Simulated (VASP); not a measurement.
Computed with LDA (Ceperley-Alder, Perdew-Zunger), VASP's LDA PAW potentials (set 64) (plane waves; VASP).

The input files of a VASP run:

KPOINTS:
```
Regular mesh
0
Gamma
8 8 8
```

INCAR:
```
PREC  =  Accurate
LWAVE  =  .FALSE.
NELM  =  100
SIGMA  =  0.01
LASPH  =  .TRUE.   # aspherical one-centre terms
ALGO  =  Normal   # blocked Davidson
LEPSILON  =  .TRUE.
ISMEAR  =  0   # Gaussian
LCHARG  =  .FALSE.
LMAXMIX  =  4   # l cut-off of mixed one-centre charges
ENCUT  =  400
LREAL  =  .FALSE.   # projection in real space or not
SYSTEM  =  SnSe
EDIFF  =  1E-8
```

### POSCAR
```
SnSe
1
    0.0000000000     2.9485497542     2.9485497542
    2.9485497542     0.0000000000     2.9485497542
    2.9485497542     2.9485497542     0.0000000000
Sn Se
1 1
Direct
  0.0000000000   0.0000000000   0.0000000000
  0.5000000000   0.5000000000   0.5000000000
```

POTCAR, in this order: Sn_d Se (LDA.64 set). Program: vasp_std.

The resulting files:

**OUTCAR**
```
 ion  position               nearest neighbor table
   1  0.000  0.000  0.000-   2 2.95   2 2.95   2 2.95   2 2.95   2 2.95   2 2.95
   2  0.500  0.500  0.500-   1 2.95   1 2.95   1 2.95   1 2.95   1 2.95   1 2.95
  LATTYP: Found a face centered cubic cell.
 ALAT       =     5.8970995084
 Subroutine PRICEL returns:
 Original cell was already a primitive cell.
 Subroutine GETGRP returns: Found 48 space group operations
The static configuration has the point symmetry O_h .
The dynamic configuration has the point symmetry O_h .
 Subroutine INISYM returns: Found 48 space group operations
 Subroutine IBZKPT returns following result:
 Found     29 irreducible k-points:

 Following reciprocal coordinates:
            Coordinates               Weight
  0.000000  0.000000  0.000000      1.000000
  0.125000  0.000000  0.000000      8.000000
  0.250000  0.000000  0.000000      8.000000
  0.375000  0.000000  0.000000      8.000000
  0.500000  0.000000  0.000000      4.000000
  0.125000  0.125000  0.000000      6.000000
  0.250000  0.125000  0.000000     24.000000
  0.375000  0.125000  0.000000     24.000000
  0.500000  0.125000  0.000000     24.000000
 -0.375000  0.125000  0.000000     24.000000
 -0.250000  0.125000  0.000000     24.000000
 -0.125000  0.125000  0.000000     12.000000
  0.250000  0.250000  0.000000      6.000000
  0.375000  0.250000  0.000000     24.000000
  0.500000  0.250000  0.000000     24.000000
 -0.375000  0.250000  0.000000     24.000000
 -0.250000  0.250000  0.000000     12.000000
  0.375000  0.375000  0.000000      6.000000
  0.500000  0.375000  0.000000     24.000000
 -0.375000  0.375000  0.000000     12.000000
  0.500000  0.500000  0.000000      3.000000
  0.375000  0.250000  0.125000     24.000000
  0.500000  0.250000  0.125000     48.000000
 -0.375000  0.250000  0.125000     24.000000
...
```

OSZICAR:
```
...
RMM:   7    -0.334301541049E+01   -0.30809E-06   -0.31856E-06  1523   0.827E-03
RMM:   8    -0.334301544503E+01   -0.34536E-07   -0.80023E-07  1397   0.343E-03
RMM:   9    -0.334301545670E+01   -0.11677E-07   -0.31037E-07  1214   0.166E-03
RMM:  10    -0.334301545850E+01   -0.17955E-08   -0.20112E-06   897   0.815E-04
RMM:  11    -0.334301545826E+01    0.23843E-09   -0.27824E-06   749   0.408E-04
RMM:  12    -0.334301545666E+01    0.15990E-08   -0.32521E-06   649   0.230E-04
RMM:  13    -0.334301545457E+01    0.20879E-08    0.69694E-08   571   0.195E-04
 Linear response to external field (no local field effect), progress :
  Direction:   2
       N       E                     dE             d eps       ncg     rms          rms(c)
RMM:   1    -0.547711212691E+01   -0.54771E+01   -0.37132E+01  1036   0.107E+01
RMM:   2    -0.718542309997E+01   -0.17083E+01   -0.13470E-01  1476   0.263E+00
RMM:   3    -0.720286196005E+01   -0.17439E-01   -0.73044E-03  1508   0.543E-01
RMM:   4    -0.720292879512E+01   -0.66835E-04   -0.47197E-04  1530   0.153E-01
RMM:   5    -0.720293921359E+01   -0.10418E-04   -0.81343E-05  1555   0.462E-02
RMM:   6    -0.720293996300E+01   -0.74941E-06   -0.10616E-05  1539   0.169E-02
RMM:   7    -0.720294015385E+01   -0.19085E-06   -0.10488E-05  1525   0.657E-03
RMM:   8    -0.720294015408E+01   -0.23071E-09   -0.42378E-05  1399   0.276E-03
RMM:   9    -0.720294017441E+01   -0.20338E-07   -0.28348E-07  1212   0.139E-03
RMM:  10    -0.720294018490E+01   -0.10487E-07    0.49025E-06   861   0.648E-04
RMM:  11    -0.720294018347E+01    0.14276E-08   -0.25586E-06   726   0.329E-04
RMM:  12    -0.720294018701E+01   -0.35395E-08    0.41171E-06   612   0.202E-04
RMM:  13    -0.720294018370E+01    0.33098E-08    0.69843E-07   521   0.157E-04
RMM:  14    -0.720294018643E+01   -0.27227E-08    0.26831E-06   429   0.146E-04
RMM:  15    -0.720294018858E+01   -0.21543E-08    0.73399E-07   393   0.142E-04
RMM:  16    -0.720294018278E+01    0.58041E-08    0.89992E-08   374   0.141E-04
 Linear response to external field (no local field effect), progress :
  Direction:   3
       N       E                     dE             d eps       ncg     rms          rms(c)
RMM:   1    -0.172978003144E+01   -0.17298E+01   -0.10644E+01  1061   0.705E+00
RMM:   2    -0.241644671637E+01   -0.68667E+00   -0.79583E-02  1472   0.160E+00
RMM:   3    -0.242094924684E+01   -0.45025E-02   -0.26334E-03  1501   0.354E-01
RMM:   4    -0.242101572134E+01   -0.66474E-04   -0.21797E-04  1497   0.795E-02
RMM:   5    -0.242102222011E+01   -0.64988E-05   -0.69740E-05  1525   0.272E-02
RMM:   6    -0.242102283232E+01   -0.61221E-06   -0.49409E-06  1524   0.916E-03
RMM:   7    -0.242102287221E+01   -0.39888E-07    0.19742E-06  1463   0.408E-03
RMM:   8    -0.242102289453E+01   -0.22321E-07    0.23282E-05  1315   0.192E-03
RMM:   9    -0.242102290796E+01   -0.13437E-07    0.15529E-06  1064   0.993E-04
RMM:  10    -0.242102290938E+01   -0.14168E-08   -0.94709E-08   754   0.558E-04
 Linear response to external field, progress :
  Direction:   1
       N       E                     dE             d eps       ncg     rms          rms(c)
RMM:   1    -0.306237506352E+01   -0.30624E+01   -0.19499E+01  2107   0.931E+00
RMM:   2    -0.430793233180E+01   -0.12456E+01   -0.80032E-02  2990   0.222E+00    0.252E+00
RMM:   3    -0.420409782610E+01    0.10383E+00   -0.92753E-02  2543   0.218E+00    0.134E+00
RMM:   4    -0.426464043027E+01   -0.60543E-01   -0.11397E-01  2945   0.228E+00    0.360E-01
RMM:   5    -0.428743404849E+01   -0.22794E-01   -0.73672E-03  3010   0.604E-01    0.574E-02
RMM:   6    -0.428943192831E+01   -0.19979E-02   -0.88845E-04  3169   0.181E-01    0.366E-02
RMM:   7    -0.428996233092E+01   -0.53040E-03   -0.13818E-04  3059   0.702E-02    0.889E-03
RMM:   8    -0.429033063347E+01   -0.36830E-03   -0.42083E-05  3146   0.327E-02    0.409E-03
RMM:   9    -0.429025900558E+01    0.71628E-04    0.72307E-06  3204   0.904E-03    0.721E-04
RMM:  10    -0.429025986947E+01   -0.86389E-06    0.22359E-05  3250   0.312E-03    0.416E-04
RMM:  11    -0.429024743662E+01    0.12433E-04    0.83924E-06  3283   0.103E-03    0.752E-05
RMM:  12    -0.429024947212E+01   -0.20355E-05    0.21947E-06  2934   0.391E-04    0.421E-05
RMM:  13    -0.429024860213E+01    0.87000E-06   -0.14396E-06  1808   0.166E-04    0.197E-05
RMM:  14    -0.429024815941E+01    0.44272E-06   -0.27840E-07  1094   0.114E-04    0.369E-06
 Linear response to external field, progress :
  Direction:   2
       N       E                     dE             d eps       ncg     rms          rms(c)
RMM:   1    -0.305970684278E+01   -0.30597E+01   -0.19472E+01  2114   0.932E+00
RMM:   2    -0.430788876492E+01   -0.12482E+01   -0.80843E-02  2987   0.222E+00    0.252E+00
RMM:   3    -0.420411396145E+01    0.10377E+00   -0.92715E-02  2543   0.218E+00    0.134E+00
RMM:   4    -0.426463997569E+01   -0.60526E-01   -0.11394E-01  2946   0.228E+00    0.360E-01
RMM:   5    -0.428743760504E+01   -0.22798E-01   -0.73313E-03  3006   0.605E-01    0.566E-02
RMM:   6    -0.428942267855E+01   -0.19851E-02   -0.87765E-04  3167   0.181E-01    0.367E-02
RMM:   7    -0.428995444377E+01   -0.53177E-03   -0.13308E-04  3059   0.700E-02    0.863E-03
RMM:   8    -0.429032379666E+01   -0.36935E-03   -0.16152E-05  3145   0.324E-02    0.413E-03
RMM:   9    -0.429024998200E+01    0.73815E-04    0.42097E-05  3201   0.898E-03    0.687E-04
RMM:  10    -0.429025066743E+01   -0.68543E-06    0.12262E-05  3264   0.305E-03    0.406E-04
RMM:  11    -0.429023868527E+01    0.11982E-04    0.11706E-05  3283   0.998E-04    0.743E-05
RMM:  12    -0.429024091291E+01   -0.22276E-05   -0.74965E-07  2921   0.372E-04    0.439E-05
RMM:  13    -0.429024014687E+01    0.76603E-06   -0.64420E-07  1771   0.157E-04    0.224E-05
RMM:  14    -0.429023959527E+01    0.55160E-06   -0.55739E-07  1132   0.109E-04    0.387E-06
 Linear response to external field, progress :
  Direction:   3
       N       E                     dE             d eps       ncg     rms          rms(c)
RMM:   1    -0.305970582969E+01   -0.30597E+01   -0.19472E+01  2114   0.932E+00
RMM:   2    -0.430788925500E+01   -0.12482E+01   -0.80706E-02  2989   0.222E+00    0.252E+00
RMM:   3    -0.420411279713E+01    0.10378E+00   -0.92743E-02  2543   0.218E+00    0.134E+00
RMM:   4    -0.426465512852E+01   -0.60542E-01   -0.11408E-01  2947   0.228E+00    0.360E-01
RMM:   5    -0.428742642355E+01   -0.22771E-01   -0.73552E-03  3007   0.605E-01    0.565E-02
RMM:   6    -0.428943039597E+01   -0.20040E-02   -0.88358E-04  3167   0.181E-01    0.367E-02
RMM:   7    -0.428995331193E+01   -0.52292E-03   -0.13649E-04  3063   0.702E-02    0.866E-03
RMM:   8    -0.429032504516E+01   -0.37173E-03   -0.39898E-05  3144   0.324E-02    0.409E-03
RMM:   9    -0.429025038662E+01    0.74659E-04   -0.48439E-05  3195   0.899E-03    0.688E-04
RMM:  10    -0.429025076416E+01   -0.37753E-06    0.18196E-05  3271   0.305E-03    0.408E-04
RMM:  11    -0.429023869622E+01    0.12068E-04    0.39144E-06  3278   0.100E-03    0.739E-05
RMM:  12    -0.429024092176E+01   -0.22255E-05    0.11701E-06  2932   0.372E-04    0.444E-05
RMM:  13    -0.429024014997E+01    0.77179E-06   -0.36761E-07  1775   0.158E-04    0.226E-05
RMM:  14    -0.429023958090E+01    0.56907E-06    0.37955E-07  1106   0.110E-04    0.410E-06
```

### OUTCAR
```
------------------------ aborting loop because EDIFF is reached ----------------------------------------

 HEAD OF MICROSCOPIC STATIC DIELECTRIC TENSOR (INDEPENDENT PARTICLE, excluding Hartree and local field effects)
 ------------------------------------------------------
          31.511117    -0.000000     0.000000
          -0.000000    31.511117    -0.000000
          -0.000000     0.000000    31.511117
 ------------------------------------------------------

 MACROSCOPIC STATIC DIELECTRIC TENSOR (including local field effects in DFT)
 ------------------------------------------------------
          30.164275     0.000000    -0.000000
          -0.000000    30.164275     0.000000
          -0.000000    -0.000000    30.164275
 ------------------------------------------------------

 PIEZOELECTRIC TENSOR (including local field effects)  for field in x, y, z        (e  Angst)
          XX          YY          ZZ          XY          YZ          ZX
  --------------------------------------------------------------------------------
  x     0.00000     0.00000     0.00000     0.00000     0.00000     0.00000
  y     0.00000     0.00000     0.00000     0.00000     0.00000     0.00000
  z     0.00000     0.00000     0.00000     0.00000     0.00000     0.00000

 PIEZOELECTRIC TENSOR (including local field effects)  for field in x, y, z        (C/m^2)
          XX          YY          ZZ          XY          YZ          ZX
  --------------------------------------------------------------------------------
  x     0.00000     0.00000     0.00000     0.00000     0.00000     0.00000
  y     0.00000     0.00000     0.00000     0.00000     0.00000     0.00000
  z     0.00000     0.00000     0.00000     0.00000     0.00000     0.00000

 BORN EFFECTIVE CHARGES (including local field effects) (in |e|, cummulative output)
 ---------------------------------------------------------------------------------
 ion    1
    1     5.90733     0.00000     0.00000
    2     0.00000     5.90733     0.00000
    3     0.00000     0.00000     5.90733
 ion    2
    1    -5.90733     0.00000     0.00000
    2     0.00000    -5.90733     0.00000
    3     0.00000     0.00000    -5.90733
```
(Selected blocks of OUTCAR.)

The dielectric response may not be converged in the k-mesh; for small gaps it tends to come out too large.

The structure comes from a computed database's SnSe entry (Fm-3m); how it stands against other phases isn't given here. It was relaxed first, which changed the volume by -6 %.
